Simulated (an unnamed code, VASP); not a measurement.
# Cross-check of Al11In11B10As32 (random zinc-blende (B, In, Al)As solid solution) between VASP and the unnamed code, part 2 of 3

One calculation is typed for both programs; each brings its own data sets. How far apart do they land? Of the first pair: The structure shown is the end of the unnamed-code relaxation below.

VASP 6.6.1 and the unnamed code.

So far. Step 3 (VASP: single point, PBE, relaxed atoms in a fixed cell …): The run ends at a pressure of 0.90 GPa, with forces up to 0.054 eV/Å.

## 5. The unnamed code: relaxation, PBE

Level of this step: the unnamed code beside VASP: Kohn-Sham DFT, plane waves, PBE (unnamed code).

This run makes the geometry at which the two programs are then compared. The cell compared in this pair holds 1411.83 Å³, against 1383.87 Å³ for the pair before.

The structure compared here is the end of the unnamed-code relaxation.

input.yaml

```yaml
crystal:
  lattice:
    - [11.23997, 0.01926, -0.00505]
    - [0.01945, 11.25953, 0.02174]
    - [-0.0051, 0.02174, 11.15577]
  atoms:
    - { symbol: B, position: [0.00046, 0.01857, 0.01248] }
    - { symbol: As, position: [0.13781, 0.11729, 0.1186] }
    - { symbol: Al, position: [0.00272, 0.23996, 0.23927] }
    - { symbol: As, position: [0.13729, 0.37379, 0.35362] }
    - { symbol: B, position: [0.26243, 0.01527, 0.23699] }
    - { symbol: As, position: [0.38677, 0.11622, 0.35536] }
    - { symbol: B, position: [0.24847, 0.23039, 0.01438] }
    - { symbol: As, position: [0.35732, 0.34272, 0.13536] }
    - { symbol: Al, position: [0.99766, 0.00665, 0.4931] }
    - { symbol: As, position: [0.10537, 0.13601, 0.63619] }
    - { symbol: B, position: [0.00778, 0.23616, 0.77101] }
    - { symbol: As, position: [0.13946, 0.33011, 0.87952] }
    - { symbol: In, position: [0.25437, 0.99459, 0.75934] }
    - { symbol: As, position: [0.37445, 0.12548, 0.92001] }
    - { symbol: Al, position: [0.24843, 0.24203, 0.49303] }
    - { symbol: As, position: [0.35839, 0.37206, 0.62807] }
    - { symbol: In, position: [0.0049, 0.48223, 0.99791] }
    - { symbol: As, position: [0.15434, 0.59949, 0.13504] }
    - { symbol: In, position: [0.00653, 0.75825, 0.24433] }
    - { symbol: As, position: [0.14761, 0.91489, 0.35442] }
    - { symbol: B, position: [0.25192, 0.47303, 0.24053] }
    - { symbol: As, position: [0.35172, 0.59449, 0.34297] }
    - { symbol: Al, position: [0.25093, 0.75976, 0.01236] }
    - { symbol: As, position: [0.37263, 0.91088, 0.12321] }
    - { symbol: In, position: [0.0105, 0.49971, 0.50798] }
    - { symbol: As, position: [0.13205, 0.64121, 0.64719] }
    - { symbol: Al, position: [0.99574, 0.76408, 0.7609] }
    - { symbol: As, position: [0.09517, 0.88505, 0.91318] }
    - { symbol: Al, position: [0.24397, 0.4934, 0.76336] }
    - { symbol: As, position: [0.36918, 0.63873, 0.87069] }
    - { symbol: In, position: [0.25639, 0.75313, 0.4832] }
    - { symbol: As, position: [0.4112, 0.89017, 0.59116] }
    - { symbol: B, position: [0.49466, 0.01818, 0.01982] }
    - { symbol: As, position: [0.62209, 0.12578, 0.12495] }
    - { symbol: B, position: [0.49258, 0.23243, 0.23995] }
    - { symbol: As, position: [0.60309, 0.35162, 0.34258] }
    - { symbol: B, position: [0.74271, 0.01644, 0.23936] }
    - { symbol: As, position: [0.86681, 0.10861, 0.34904] }
    - { symbol: B, position: [0.75484, 0.23437, 0.00518] }
    - { symbol: As, position: [0.85608, 0.3463, 0.11685] }
    - { symbol: B, position: [0.50822, 0.00696, 0.47345] }
    - { symbol: As, position: [0.60591, 0.10471, 0.60351] }
    - { symbol: In, position: [0.49639, 0.23831, 0.75802] }
    - { symbol: As, position: [0.65444, 0.34752, 0.89043] }
    - { symbol: Al, position: [0.74329, 0.01057, 0.75504] }
    - { symbol: As, position: [0.88736, 0.13138, 0.89303] }
    - { symbol: In, position: [0.75396, 0.24607, 0.49675] }
    - { symbol: As, position: [0.90177, 0.35112, 0.65747] }
    - { symbol: In, position: [0.49698, 0.48506, 0.00431] }
    - { symbol: As, position: [0.6336, 0.6268, 0.12655] }
    - { symbol: In, position: [0.4945, 0.75959, 0.25209] }
    - { symbol: As, position: [0.63565, 0.90853, 0.36955] }
    - { symbol: Al, position: [0.74285, 0.48435, 0.24223] }
    - { symbol: As, position: [0.85863, 0.62007, 0.37267] }
    - { symbol: In, position: [0.74754, 0.7775, 0.99402] }
    - { symbol: As, position: [0.87333, 0.92261, 0.12567] }
    - { symbol: In, position: [0.49736, 0.49538, 0.49256] }
    - { symbol: As, position: [0.63486, 0.62421, 0.63443] }
    - { symbol: Al, position: [0.50362, 0.7638, 0.74774] }
    - { symbol: As, position: [0.58939, 0.91499, 0.88707] }
    - { symbol: Al, position: [0.76078, 0.48534, 0.75754] }
    - { symbol: As, position: [0.87371, 0.62731, 0.86891] }
    - { symbol: Al, position: [0.74614, 0.75948, 0.49876] }
    - { symbol: As, position: [0.873, 0.88228, 0.62637] }
kpoints:
  mp_grid: { grid: [1, 1, 1] }
hamiltonian:
  xc: pbe
  pseudopotentials: { kind: paw, paw: { folder: soft_1 } }
scf:
  occupations: { method: fermi_dirac, width: 0.025 }
output:
  forces: true
  eigenvalues: true
  stress: true
relax:
  f_tol: 0.05
  max_steps: 70
```

On the command line:

```console
> dft run input.yaml --threads 4 --pin off --max-ram 8192MiB --backend cpu --events-out ev --progress --plain --runs-dir out
```

Numbers of over 12 decimals in the logs are rounded to 6 here.

Log:

```text
[...]
Crystal: 64 atoms, lattice volume = 1411.829 Å³
Basis set: ecut = 420 eV, 27585 PW (Γ), exchange–correlation on 160×160×150 points (8 copies of the dense FFT grid, shifted against one another)
Bands: 412, of which v1, the nominal top of the filled ones, is band 343 counted from 1 (342 counted from 0)
Symmetry: 1 space group operations
[...]
k-points: 1
[...]
- { symbol: Al, position: [0.742867, 0.484377, 0.242226] }
[...]
- { symbol: In, position: [0.747513, 0.777068, 0.994173] }
[...]
- { symbol: In, position: [0.496988, 0.495237, 0.492561] }
    - { symbol: As, position: [0.634442, 0.624227, 0.634306] }
    - { symbol: Al, position: [0.503539, 0.763846, 0.747942] }
    - { symbol: As, position: [0.589952, 0.914615, 0.887502] }
    - { symbol: Al, position: [0.760929, 0.485382, 0.757215] }
    - { symbol: As, position: [0.873946, 0.627129, 0.868852] }
    - { symbol: Al, position: [0.746640, 0.759135, 0.498765] }
    - { symbol: As, position: [0.873187, 0.882295, 0.626116] }
```

Run time: 24 s. Hardware: 4 threads of AMD EPYC 9R14 (Zen 4), shared host; peak memory 2 GiB.

## 6. VASP: single point, PBE, relaxed atoms in a fixed cell, pair 2

The same cell, functional, mesh and smearing now go to VASP, with its own data sets.

INCAR

```
SYSTEM = Al11In11B10As32
PREC = Accurate
ENCUT = 500
EDIFF = 1E-06
NELM = 120
ISMEAR = -1
SIGMA = 0.025
LREAL = Auto
ALGO = Normal
GGA = PE
NBANDS = 232
LORBIT = 11
LWAVE = .FALSE.
LCHARG = .FALSE.
ISIF = 2
LASPH = .TRUE.
GGA_COMPAT = .FALSE.
EFERMI = MIDGAP
NCORE = 2
```

POSCAR

```
Al11In11B10As32
1.0
   11.2399700000      0.0192600000     -0.0050500000
    0.0194500000     11.2595300000      0.0217400000
   -0.0051000000      0.0217400000     11.1557700000
B As Al In
10 32 11 11
Direct
    0.0008000000      0.0180900000      0.0123900000
    0.2626500000      0.0155400000      0.2374800000
    0.2487300000      0.2303700000      0.0140500000
    0.0073000000      0.2361700000      0.7712000000
    0.2520800000      0.4734800000      0.2406800000
    0.4947200000      0.0180000000      0.0201900000
    0.4925700000      0.2326900000      0.2401900000
    0.7430600000      0.0162100000      0.2395300000
    0.7550000000      0.2348200000      0.0052700000
    0.5084600000      0.0059600000      0.4735900000
    0.1383600000      0.1172500000      0.1184700000
    0.1373300000      0.3739500000      0.3532700000
    0.3873600000      0.1164200000      0.3559600000
    0.3571500000      0.3429300000      0.1354100000
    0.1048200000      0.1367100000      0.6358400000
    0.1389300000      0.3303700000      0.8794800000
    0.3749300000      0.1254700000      0.9201500000
    0.3588500000      0.3717100000      0.6281800000
    0.1541400000      0.5997600000      0.1352400000
    0.1473900000      0.9151100000      0.3543100000
    0.3520300000      0.5947900000      0.3432600000
    0.3720100000      0.9110800000      0.1232300000
    0.1318500000      0.6409000000      0.6472400000
    0.0953100000      0.8848700000      0.9126600000
    0.3690200000      0.6388000000      0.8705800000
    0.4104800000      0.8900300000      0.5915900000
    0.6221200000      0.1256400000      0.1254500000
    0.6028900000      0.3522500000      0.3425700000
    0.8670000000      0.1088400000      0.3488600000
    0.8563500000      0.3466000000      0.1168800000
    0.6059600000      0.1038700000      0.6037200000
    0.6546100000      0.3477200000      0.8903000000
    0.8874000000      0.1310300000      0.8933100000
    0.9013700000      0.3505900000      0.6572100000
    0.6331300000      0.6267900000      0.1268800000
    0.6357400000      0.9078300000      0.3694200000
    0.8592400000      0.6198600000      0.3724200000
    0.8734400000      0.9221800000      0.1253800000
    0.6344400000      0.6242300000      0.6343100000
    0.5899500000      0.9146200000      0.8875000000
    0.8739500000      0.6271300000      0.8688500000
    0.8731900000      0.8822900000      0.6261200000
    0.0029300000      0.2400100000      0.2387400000
    0.9975600000      0.0068700000      0.4928400000
    0.2484300000      0.2424200000      0.4929200000
    0.2506300000      0.7598400000      0.0122100000
    0.9955500000      0.7638600000      0.7606100000
    0.2442200000      0.4932500000      0.7631400000
    0.7434900000      0.0097800000      0.7552100000
    0.7428700000      0.4843800000      0.2422300000
    0.5035400000      0.7638500000      0.7479400000
    0.7609300000      0.4853800000      0.7572100000
    0.7466400000      0.7591400000      0.4987600000
    0.2537700000      0.9961800000      0.7594600000
    0.0051600000      0.4821800000      0.9982700000
    0.0065200000      0.7588200000      0.2442000000
    0.0101200000      0.4994800000      0.5078600000
    0.2560500000      0.7536800000      0.4831400000
    0.4968300000      0.2386100000      0.7581700000
    0.7530300000      0.2454200000      0.4963800000
    0.4969900000      0.4849700000      0.0045200000
    0.4942400000      0.7600800000      0.2514800000
    0.7475100000      0.7770700000      0.9941700000
    0.4969900000      0.4952400000      0.4925600000
```

KPOINTS

```
Automatic mesh
0
Gamma
1 1 1
0 0 0
```

The projector-augmented-wave data sets are B, As, Al and In_d (PBE family, release 64).

On the command line:

```console
> mpirun -np 8 vasp_gam
```

Log:

```text
[... set-up lines as in an earlier step ...]
 entering main loop
       N       E                     dE             d eps       ncg     rms          rms(c)
DAV:   1     0.415091228527E+04    0.41509E+04   -0.15145E+05   464   0.164E+03
DAV:   2     0.625954732498E+03   -0.35250E+04   -0.33745E+04   472   0.411E+02
DAV:   3    -0.193573888460E+03   -0.81953E+03   -0.74920E+03   552   0.199E+02
DAV:   4    -0.292442364539E+03   -0.98868E+02   -0.95983E+02   632   0.655E+01
[...]
DAV:  18    -0.286503151661E+03   -0.25411E-05   -0.53956E-05   520   0.146E-02    0.186E-02
DAV:  19    -0.286503150143E+03    0.15183E-05   -0.57848E-06   480   0.721E-03    0.134E-02
DAV:  20    -0.286503149773E+03    0.36999E-06   -0.52835E-07   280   0.203E-03
   1 F= -.28650315E+03 E0= -.28650304E+03  d E =-.221301E-03
```

From OUTCAR (step 6):

```text
  Total       -7.8659271     -2.6901848     -2.6786877     -0.1376500     -0.1071050      0.0701677
  in kB       -8.9264452     -3.0528871     -3.0398399     -0.1562086     -0.1215454      0.0796281
  external PRESSURE =      -5.0063907 kB  Pullay stress =       0.0000000 kB

 POSITION                                       TOTAL-FORCE (eV/Angst)
 -----------------------------------------------------------------------------------
      0.00928      0.20397      0.13861        -0.011719     -0.000150     -0.005298
      2.95127      0.18519      2.64828        -0.001726      0.007350     -0.010567
      2.80013      2.59895      0.16049         0.001710     -0.002313      0.015898
      0.08271      2.67607      8.60843        -0.008199     -0.000675      0.006491
      2.84135      5.34125      2.69399        -0.000890     -0.007234     -0.008917
      5.56089      0.21264      0.22313        -0.001688      0.018681      0.022145
      5.53977      2.63469      2.68208         0.001698     -0.019677      0.000565
      8.35107      0.20204      2.66874        -0.009029      0.005786      0.003615
      8.49072      2.65862      0.06008         0.002074     -0.026906     -0.007706
      5.71278      0.08720      5.28082         0.005661      0.017002     -0.004013
      1.55684      1.32542      1.32347        -0.007641      0.005614      0.020900
      1.54906      4.22083      3.94844        -0.005317     -0.003926      0.021138
      4.35436      1.32603      3.97158        -0.018779     -0.005454     -0.007128
      4.02033      3.87105      1.51625         0.014084     -0.002199     -0.006632
[...]
-----------------------------------------------------------------------------------
    total drift:                                0.010965     -0.024134      0.007866

  FREE ENERGIE OF THE ION-ELECTRON SYSTEM (eV)
  ---------------------------------------------------
  free  energy   TOTEN  =      -286.5031497729 eV

  energy  without entropy=     -286.5029284719  energy(sigma->0) =     -286.50303912

[... 1 part as in an earlier step ...]

[... 1 further part left out ...]
```

The run ends at a pressure of -0.50 GPa, with forces up to 0.039 eV/Å.

## 7. Differences

What differs besides the data sets and the points named for the pairs above, as far as they apply: the data sets hold 686 valence electrons in the unnamed code (on its PAW soft_1 files) and 366 in VASP. Total energies have different zeros and are not compared.

The two programs side by side:

```
              quantity  unnamed  VASP  difference
        pressure (GPa)   -0.66  -0.50       -0.16
gap on the k mesh (eV)   0.426  0.424      +0.002
```

The largest component of a force difference here is 29 meV/Å. A gap on the mesh is an upper bound, since the band edges may lie between its points.

## 8. The unnamed code: relaxation, PBE

The two programs are compared at the cell with which this relaxation starts, whose forces are those of its first step. The cell compared in this pair holds 1397.71 Å³, against 1411.83 Å³ for the pair before.

The structure compared here is the start of the unnamed-code relaxation; VASP solves that cell, so the two are compared at the walk's first step.

input.yaml, as its differences from that of step 5:

```diff
@@ -2,5 +2,5 @@
   lattice:
-    - [11.23997, 0.01926, -0.00505]
-    - [0.01945, 11.25953, 0.02174]
-    - [-0.0051, 0.02174, 11.15577]
+    - [11.12887, 0.13055, -0.00505]
+    - [0.13186, 11.25972, 0.02174]
+    - [-0.00483, 0.02169, 11.15577]
   atoms:
```

On the command line:

```console
> dft run input.yaml --threads 4 --pin off --max-ram 8192MiB --backend cpu --events-out ev --progress --plain --runs-dir out
```

Log:

```text
[...]
Crystal: 64 atoms, lattice volume = 1397.709 Å³
Basis set: ecut = 420 eV, 27365 PW (Γ), exchange–correlation on 150×160×150 points (8 copies of the dense FFT grid, shifted against one another)
Bands: 412, of which v1, the nominal top of the filled ones, is band 343 counted from 1 (342 counted from 0)
Symmetry: 1 space group operations
[...]
k-points: 1
[...]
- { symbol: Al, position: [0.742573, 0.483835, 0.243335] }
[...]
- { symbol: In, position: [0.748117, 0.776942, 0.995565] }
[...]
- { symbol: In, position: [0.496578, 0.495102, 0.493668] }
    - { symbol: As, position: [0.634623, 0.624116, 0.632737] }
    - { symbol: Al, position: [0.504157, 0.764042, 0.748366] }
    - { symbol: As, position: [0.589970, 0.915008, 0.886398] }
    - { symbol: Al, position: [0.759919, 0.485987, 0.758072] }
    - { symbol: As, position: [0.873756, 0.627130, 0.867718] }
    - { symbol: Al, position: [0.746994, 0.759348, 0.498957] }
    - { symbol: As, position: [0.873666, 0.882118, 0.625333] }
```

Run time: 33 s. Hardware: 4 threads of AMD EPYC 9R14 (Zen 4), shared host; peak memory 2 GiB.

[end of part 2 of 3]

[Lines on the potential files, build, host, timing and source positions are cut from VASP's logs without a mark.]

[Logs are printed without paths, hosts, clocks, repeated set-up lines and the standing remarks that a program may print on its own settings, such as how far it seeks lower states.]

[Hosts, paths, dates, database ids (printed as entryN), source tags and the programs' standing remarks are cut or masked in the printed files.]

[VASP runs that did not converge can be left out without a line of their own.]
